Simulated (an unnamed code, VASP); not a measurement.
# AlGaN2 in two plane-wave programs

Wanted: the spread between two codes on one cell, functional and k mesh. The cell is generated by rule, not measured, and may not be a known phase. The cell is taken from a series of runs on this material, whose earlier steps may have relaxed, scaled, displaced or heated it; both programs get it as it stands.

Program: the unnamed code. Level of theory: plane waves, with VASP 6.6.1 beside it; PBEsol. Results are calculated unless marked as measured.

The structure was built from a prototype and need not be the compound's stable phase.

### 1. The starting structure

Symmetry: P3m1, No. 156, trigonal system. Conventional cell: a = 3.147 Å, b = 3.147 Å, c = 10.184 Å, α = 90.00°, β = 90.00°, γ = 120.00°. Nearest to Ga lie 4 N at 1.93 to 1.96 Å. Nearest to N lie 4 Ga at 1.93 to 1.96 Å. Nearest to N lie 3 Al at 1.91 Å and 1 Ga at 1.96 Å. Nearest to N lie 4 Al at 1.90 to 1.91 Å. Nearest to N lie 1 Al at 1.90 Å and 3 Ga at 1.93 Å. Farther neighbours and most contacts between anions are not listed.

As a file:

```xyz
8
Lattice="3.1474 0.0000 0.0000 -1.5737 2.7257 0.0000 0.0000 0.0000 10.1839" Properties=species:S:1:pos:R:3 pbc="T T T"
Ga    0.0000    1.8171   10.1551
Ga    1.5737    0.9086    2.5782
N     0.0000    1.8171    1.9283
N     1.5737    0.9086    4.5411
N     0.0000    1.8171    7.0158
N     1.5737    0.9086    9.4984
Al    0.0000    1.8171    5.1177
Al    1.5737    0.9086    7.6000
```

### 2. VASP: zone-centre phonons, PBEsol

Second derivatives magnify differences that forces hide, and they need a tight electronic threshold.

Lines of VASP's logs that name or quote its potential files are left out.

Input file INCAR:

```
SYSTEM = AlGaN2
PREC = Accurate
ENCUT = 600
EDIFF = 1E-08
NELM = 120
ISMEAR = 0
SIGMA = 0.01
LREAL = .FALSE.
ALGO = Normal
GGA = PS
NBANDS = 34
LORBIT = 11
LWAVE = .FALSE.
LCHARG = .FALSE.
ISIF = 2
IBRION = 8
LEPSILON = .TRUE.
LASPH = .TRUE.
GGA_COMPAT = .FALSE.
EFERMI = MIDGAP
KPAR = 2
```

Input file POSCAR:

```
AlGaN2
1.0
    3.1473733855      0.0000000000      0.0000000000
   -1.5736866928      2.7257053071      0.0000000000
    0.0000000000      0.0000000000     10.1838710587
Ga N Al
2 4 2
Direct
    0.3333333333      0.6666666667      0.9971782214
    0.6666666666      0.3333333334      0.2531645973
    0.3333333333      0.6666666667      0.1893451668
    0.6666666666      0.3333333334      0.4459095344
    0.3333333333      0.6666666667      0.6889093936
    0.6666666666      0.3333333334      0.9326863809
    0.3333333333      0.6666666667      0.5025326008
    0.6666666666      0.3333333334      0.7462741048
```

Input file KPOINTS:

```
Automatic mesh
0
Gamma
9 9 3
0 0 0
```

PAW data sets: Ga_d, N and Al (PBE family, release 64).

The run is started by

```bash
> mpirun -np 2 vasp_std
```

Numbers of over 12 decimals in the logs are rounded to 6 here.

The program printed:

```text
[banner, memory and clock lines left out]
running    2 mpi-ranks, on    1 nodes
 distrk:  each k-point on    1 cores,    2 groups
 distr:  one band on    1 cores,    1 groups

 POSCAR found type information on POSCAR GaN Al
 POSCAR found :  3 types and       8 ions
|                                                                             |
|               ----> ADVICE to this user running VASP <----                  |
|                                                                             |
|     You enforced a specific xc type in the INCAR file but a different       |
|     [... a line on the potential file left out ...]
|     I HOPE YOU KNOW WHAT YOU ARE DOING!                                     |
|                                                                             |

 LDA part: xc-table for (Slater+PW92), standard interpolation
 POSCAR, INCAR and KPOINTS ok, starting setup
 FFT: planning ... GRIDC
 FFT: planning ... GRID_SOFT
 FFT: planning ... GRID
 WAVECAR not read
 entering main loop
       N       E                     dE             d eps       ncg     rms          rms(c)
DAV:   1     0.515987144222E+03    0.51599E+03   -0.26416E+04  2290   0.253E+03
DAV:   2     0.266808310443E+02   -0.48931E+03   -0.46001E+03  2316   0.607E+02
DAV:   3    -0.601318712609E+02   -0.86813E+02   -0.85306E+02  2410   0.190E+02
DAV:   4    -0.655877040206E+02   -0.54558E+01   -0.54178E+01  2948   0.511E+01
DAV:   5    -0.657228767129E+02   -0.13517E+00   -0.13487E+00  2686   0.766E+00    0.155E+01
DAV:   6    -0.574823425607E+02    0.82405E+01   -0.27716E+01  3402   0.569E+01    0.487E+00
DAV:   7    -0.576228482150E+02   -0.14051E+00   -0.32660E+00  2488   0.116E+01    0.393E+00
DAV:   8    -0.575642886169E+02    0.58560E-01   -0.47446E-01  3304   0.836E+00    0.937E-01
DAV:   9    -0.575351283532E+02    0.29160E-01   -0.13895E-01  3656   0.574E+00    0.364E-01
DAV:  10    -0.575361236346E+02   -0.99528E-03   -0.12316E-02  2516   0.815E-01    0.168E-01
DAV:  11    -0.575362733381E+02   -0.14970E-03   -0.11648E-03  3402   0.408E-01    0.567E-02
DAV:  12    -0.575362566171E+02    0.16721E-04   -0.24055E-04  2972   0.149E-01    0.324E-02
DAV:  13    -0.575362648201E+02   -0.82029E-05   -0.51685E-05  2744   0.888E-02    0.136E-02
DAV:  14    -0.575362645187E+02    0.30141E-06   -0.96306E-06  3046   0.247E-02    0.697E-03
DAV:  15    -0.575362641700E+02    0.34867E-06   -0.31824E-06  3196   0.225E-02    0.389E-03
DAV:  16    -0.575362641759E+02   -0.59181E-08   -0.71653E-07  2452   0.647E-03    0.262E-03
DAV:  17    -0.575362641110E+02    0.64870E-07   -0.13221E-07  3056   0.363E-03    0.915E-04
DAV:  18    -0.575362641008E+02    0.10225E-07   -0.41664E-08  2452   0.130E-03    0.370E-04
DAV:  19    -0.575362641075E+02   -0.67221E-08   -0.28981E-09  1274   0.786E-04
   1 F= -.57536264E+02 E0= -.57536264E+02  d E =0.000000E+00
 Linear response reoptimize wavefunctions to high precision
DAV:   1    -0.575362641108E+02   -0.32696E-08   -0.24880E-09  1240   0.576E-04
DAV:   2    -0.575362641110E+02   -0.14643E-09   -0.95229E-10  1202   0.261E-04
DAV:   3    -0.575362641110E+02   -0.63665E-11   -0.25930E-10  1188   0.123E-04
 Linear response G [H, r] |phi>, progress :
  Direction:   1
       N       E                     dE             d eps       ncg     rms
RMM:   1    -0.134143922063E+03   -0.13414E+03    0.34222E+02  2531   0.328E+02
RMM:   2    -0.145443808471E+03   -0.11300E+02   -0.49187E+02  4100   0.898E+01
RMM:   3    -0.152075112319E+03   -0.66313E+01   -0.46087E+01  4457   0.294E+01
RMM:   4    -0.152423839464E+03   -0.34873E+00   -0.39557E+00  4573   0.818E+00
RMM:   5    -0.152564345180E+03   -0.14051E+00   -0.10422E+00  4595   0.258E+00
RMM:   6    -0.152503167611E+03    0.61178E-01   -0.46623E-02  4628   0.997E-01
RMM:   7    -0.152517153404E+03   -0.13986E-01   -0.10652E-01  4694   0.375E-01
RMM:   8    -0.152505408152E+03    0.11745E-01    0.21794E-02  4735   0.158E-01
RMM:   9    -0.152509500083E+03   -0.40919E-02   -0.16538E-02  4846   0.665E-02
RMM:  10    -0.152507265234E+03    0.22348E-02    0.62971E-03  4810   0.312E-02
RMM:  11    -0.152508267126E+03   -0.10019E-02   -0.36102E-03  4803   0.157E-02
RMM:  12    -0.152507699166E+03    0.56796E-03    0.20943E-03  4622   0.991E-03
RMM:  13    -0.152507965336E+03   -0.26617E-03   -0.56030E-04  4443   0.726E-03
RMM:  14    -0.152507857246E+03    0.10809E-03    0.51570E-04  4316   0.630E-03
RMM:  15    -0.152507925406E+03   -0.68160E-04   -0.14708E-04  4198   0.588E-03
RMM:  16    -0.152507906164E+03    0.19241E-04   -0.37800E-06  4113   0.573E-03
RMM:  17    -0.152507921339E+03   -0.15174E-04   -0.12296E-04  4082   0.564E-03
RMM:  18    -0.152507905999E+03    0.15340E-04   -0.29962E-06  4057   0.562E-03
 Linear response G [H, r] |phi>, progress :
  Direction:   2
       N       E                     dE             d eps       ncg     rms
[...]
RMM:  11    -0.232775299875E+00   -0.17001E-07   -0.18912E-08 18995   0.120E-04    0.153E-06
RMM:  12    -0.232775294036E+00    0.58388E-08   -0.12147E-07 18495   0.109E-04    0.485E-07
RMM:  13    -0.232775293366E+00    0.67025E-09   -0.36550E-08 17920   0.106E-04    0.267E-07
 first order change of Fermi-energy   0.26894E+00
 force on displaced ion       6 direction 1 : -14.028   0.000   0.000
 Born effective charge ion    6 direction 1 :  -2.636   0.000  -0.000
[...]
RMM:   5    -0.566593680381E-02    0.39034E-05   -0.30971E-06 17533   0.109E-02    0.304E-03
RMM:   6    -0.566321066668E-02    0.27261E-05   -0.12693E-07 17458   0.315E-03    0.964E-04
RMM:   7    -0.566161587775E-02    0.15948E-05   -0.34630E-08 17461   0.974E-04    0.202E-04
RMM:   8    -0.566158541358E-02    0.30464E-07   -0.46616E-09 18631   0.316E-04    0.129E-04
RMM:   9    -0.566157064627E-02    0.14767E-07    0.20105E-08 18430   0.864E-05    0.466E-05
RMM:  10    -0.566161492145E-02   -0.44275E-07    0.16612E-08 18118   0.392E-05    0.739E-06
RMM:  11    -0.566161033644E-02    0.45850E-08    0.22409E-09 18221   0.239E-05    0.329E-06
 first order change of Fermi-energy  -0.29335E-01
 force on displaced ion       7 direction 1 : -14.846  -0.000   0.000
 Born effective charge ion    7 direction 1 :   2.514   0.000   0.000
 Linear response progress:
  Degree of freedom:  14/ 16
       N       E                     dE             d eps       ncg     rms          rms(c)
RMM:   1    -0.231185924896E-01   -0.23119E-01   -0.11642E-03  5842   0.101E+00
RMM:   2    -0.155082416218E-01    0.76104E-02   -0.11079E-02  3779   0.501E-01    0.109E-01
RMM:   3    -0.145991195385E-01    0.90912E-03   -0.10818E-03  4184   0.179E-01    0.590E-02
RMM:   4    -0.143546934693E-01    0.24443E-03   -0.62700E-04  4379   0.972E-02    0.196E-02
RMM:   5    -0.143287397498E-01    0.25954E-04   -0.11941E-04  4353   0.350E-02    0.106E-02
RMM:   6    -0.143295344371E-01   -0.79469E-06   -0.28512E-05  4394   0.132E-02    0.543E-03
RMM:   7    -0.143322885889E-01   -0.27542E-05   -0.13231E-05  4390   0.744E-03    0.132E-03
RMM:   8    -0.143340009636E-01   -0.17124E-05   -0.26479E-06  4299   0.239E-03    0.557E-04
RMM:   9    -0.143348089173E-01   -0.80795E-06   -0.17336E-06  4534   0.788E-04    0.209E-04
RMM:  10    -0.143347271440E-01    0.81773E-07   -0.38690E-07  4582   0.283E-04    0.978E-05
RMM:  11    -0.143347502545E-01   -0.23110E-07   -0.32304E-07  4404   0.133E-04    0.301E-05
RMM:  12    -0.143347193142E-01    0.30940E-07   -0.19715E-07  4751   0.690E-05    0.867E-06
RMM:  13    -0.143347023094E-01    0.17005E-07   -0.96480E-08  4530   0.447E-05    0.205E-06
RMM:  14    -0.143347123628E-01   -0.10053E-07   -0.24431E-07  4824   0.373E-05    0.116E-06
[...]
RMM:  23    -0.143347123469E-01    0.32452E-08   -0.30499E-07  3109   0.337E-05    0.167E-07
RMM:  24    -0.143347146945E-01   -0.23477E-08   -0.29206E-07  3125   0.337E-05    0.136E-07
RMM:  25    -0.143347132143E-01    0.14802E-08   -0.31645E-07  3141   0.337E-05    0.176E-07
RMM:  26    -0.143347152093E-01   -0.19950E-08   -0.29930E-07  3144   0.337E-05    0.138E-07
RMM:  27    -0.143347107568E-01    0.44525E-08   -0.29478E-07  3161   0.337E-05    0.181E-07
RMM:  28    -0.143347153802E-01   -0.46234E-08   -0.30383E-07  3172   0.337E-05    0.147E-07
RMM:  29    -0.143347105768E-01    0.48034E-08   -0.29079E-07  3179   0.337E-05    0.175E-07
RMM:  30    -0.143347144960E-01   -0.39193E-08   -0.29299E-07  3197   0.336E-05    0.159E-07
 first order change of Fermi-energy   0.23777E+00
 force on displaced ion       7 direction 3 :  -0.000   0.000 -24.253
 Born effective charge ion    7 direction 3 :   0.000  -0.000   2.685
 Linear response progress:
  Degree of freedom:  15/ 16
       N       E                     dE             d eps       ncg     rms          rms(c)
RMM:   1    -0.668348375443E-02   -0.66835E-02   -0.37135E-05 19133   0.509E-01
RMM:   2    -0.572855200665E-02    0.95493E-03   -0.93894E-04 15504   0.164E-01    0.825E-02
RMM:   3    -0.563234505498E-02    0.96207E-04   -0.17297E-04 16550   0.580E-02    0.466E-02
RMM:   4    -0.563229911202E-02    0.45943E-07   -0.10470E-04 15708   0.388E-02    0.770E-03
RMM:   5    -0.562428811257E-02    0.80110E-05   -0.62227E-06 17509   0.113E-02    0.319E-03
RMM:   6    -0.562120268363E-02    0.30854E-05   -0.49970E-07 17484   0.345E-03    0.962E-04
RMM:   7    -0.561981997418E-02    0.13827E-05   -0.45211E-08 17604   0.968E-04    0.220E-04
RMM:   8    -0.561968347474E-02    0.13650E-06   -0.38799E-08 18987   0.298E-04    0.120E-04
RMM:   9    -0.561966751518E-02    0.15960E-07    0.15336E-08 17652   0.864E-05    0.188E-05
RMM:  10    -0.561972534815E-02   -0.57833E-07    0.24636E-09 17454   0.444E-05    0.726E-06
RMM:  11    -0.561972493488E-02    0.41327E-09    0.10594E-08 18617   0.259E-05    0.419E-06
 first order change of Fermi-energy   0.29870E-01
 force on displaced ion       8 direction 1 : -14.372  -0.000   0.000
 Born effective charge ion    8 direction 1 :   2.500  -0.000   0.000
 Linear response progress:
  Degree of freedom:  16/ 16
       N       E                     dE             d eps       ncg     rms          rms(c)
RMM:   1    -0.224437835508E-01   -0.22444E-01    0.36956E-03  5878   0.105E+00
RMM:   2    -0.151579600153E-01    0.72858E-02   -0.71109E-03  3878   0.507E-01    0.111E-01
RMM:   3    -0.145542036526E-01    0.60376E-03   -0.65308E-04  4236   0.192E-01    0.571E-02
RMM:   4    -0.143584969567E-01    0.19571E-03   -0.48476E-04  4362   0.101E-01    0.217E-02
RMM:   5    -0.143325290452E-01    0.25968E-04   -0.12999E-04  4467   0.434E-02    0.101E-02
RMM:   6    -0.143311686509E-01    0.13604E-05    0.86924E-06  4405   0.152E-02    0.485E-03
RMM:   7    -0.143368609327E-01   -0.56923E-05   -0.10933E-05  4458   0.719E-03    0.117E-03
RMM:   8    -0.143379139363E-01   -0.10530E-05   -0.24816E-06  4377   0.228E-03    0.484E-04
RMM:   9    -0.143384391544E-01   -0.52522E-06   -0.13626E-06  4537   0.786E-04    0.175E-04
RMM:  10    -0.143384897814E-01   -0.50627E-07   -0.65001E-07  4470   0.308E-04    0.753E-05
RMM:  11    -0.143385129738E-01   -0.23192E-07   -0.82595E-07  4525   0.135E-04    0.286E-05
RMM:  12    -0.143384672489E-01    0.45725E-07   -0.46291E-07  4547   0.651E-05    0.871E-06
RMM:  13    -0.143384480801E-01    0.19169E-07   -0.42399E-07  4756   0.416E-05    0.309E-06
RMM:  14    -0.143384293037E-01    0.18776E-07   -0.38248E-07  4547   0.336E-05    0.114E-06
RMM:  15    -0.143384235667E-01    0.57370E-08   -0.13941E-07  4544   0.304E-05    0.385E-07
RMM:  16    -0.143384164006E-01    0.71661E-08   -0.21843E-07  3445   0.294E-05    0.240E-07
RMM:  17    -0.143384187074E-01   -0.23068E-08   -0.10052E-07  3246   0.291E-05    0.800E-08
 first order change of Fermi-energy  -0.16715E+01
 force on displaced ion       8 direction 3 :  -0.000   0.000 -23.987
 Born effective charge ion    8 direction 3 :  -0.000   0.000   3.062
 Born effective charges drift removed
 Linear response finished
```

(Continued in part 2 of 3.)

[Lines on the potential files, build, host, timing and source positions are cut from VASP's logs without a mark.]

[Logs are printed without paths, hosts, clocks, repeated set-up lines and the standing remarks that a program may print on its own settings, such as how far it seeks lower states.]

[Hosts, paths, dates, database ids (printed as entryN), source tags and the programs' standing remarks are cut or masked in the printed files.]

[VASP runs that did not converge can be left out without a line of their own.]
